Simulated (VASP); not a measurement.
```
Se
1.0
    2.20473    -3.81871     0.00000
    2.20473     3.81871     0.00000
    0.00000     0.00000     5.01801
Se
3
Direct
  0.00000   0.22159   0.66667
  0.77841   0.77841   0.00000
  0.22159   0.00000   0.33333
```

Method: SCAN meta-GGA, VASP's PBE PAW potentials (set 64) (plane waves; VASP 6.6.1). Run with 520 eV cut-off, 7×7×5 Γ-centred mesh, tetrahedra with Blöchl corrections, potentials Se.

### Question
Tabulate the total density of states (states/eV per cell) against energy (eV; zero at the valence-band maximum or, without a gap, the Fermi level).

### Answer

(E (eV), DOS (states/eV)): (-9.90, 0.02); (-9.67, 0.00); (-9.55, 0.00); (-9.32, 0.00); (-9.20, 0.00); (-8.96, 0.00); (-8.85, 0.00); (-8.61, 0.00); (-8.38, 0.00); (-8.26, 0.00); (-8.03, 0.00); (-7.91, 0.00); (-7.68, 0.00); (-7.56, 0.00); (-7.33, 0.00); (-7.09, 0.00); (-6.97, 0.00); (-6.74, 0.00); (-6.62, 0.00); (-6.39, 0.00); (-6.27, 0.00); (-6.04, 0.00); (-5.80, 0.01); (-5.69, 1.02); (-5.45, 1.45); (-5.34, 1.59); (-5.10, 3.69); (-4.99, 4.19); (-4.75, 3.81); (-4.52, 2.11); (-4.40, 1.69); (-4.17, 1.46); (-4.05, 1.69); (-3.81, 1.55); (-3.70, 1.56); (-3.46, 4.28); (-3.23, 0.63); (-3.11, 0.23); (-2.88, 0.00); (-2.76, 0.43); (-2.53, 1.48); (-2.41, 1.39); (-2.18, 1.72); (-2.06, 2.24); (-1.83, 3.26); (-1.59, 4.37); (-1.47, 3.18); (-1.24, 1.63); (-1.12, 1.56); (-0.89, 2.79); (-0.77, 3.85); (-0.54, 1.66); (-0.30, 1.12); (-0.19, 1.02); (0.05, 0.00); (0.16, 0.00); (0.40, 0.00); (0.52, 0.00); (0.75, 0.00); (0.98, 0.00); (1.10, 0.00); (1.33, 0.00); (1.45, 0.00); (1.69, 2.06); (1.80, 3.11); (2.04, 3.14); (2.27, 3.13); (2.39, 2.49); (2.62, 2.41); (2.74, 2.82); (2.97, 3.83); (3.09, 2.41); (3.32, 3.22); (3.56, 1.43); (3.68, 1.33); (3.91, 0.96); (4.03, 0.53); (4.26, 0.00); (4.38, 0.00); (4.61, 0.00)
The 7×7×5 mesh misses the band edges at L and H, so the gap looks too wide in this table: with the band path included it is 1.21 eV (indirect).
Within 2 eV below the valence-band maximum the largest weight inside VASP's projection spheres is Se p.

The compound is Se in the trig structure. It was relaxed first.
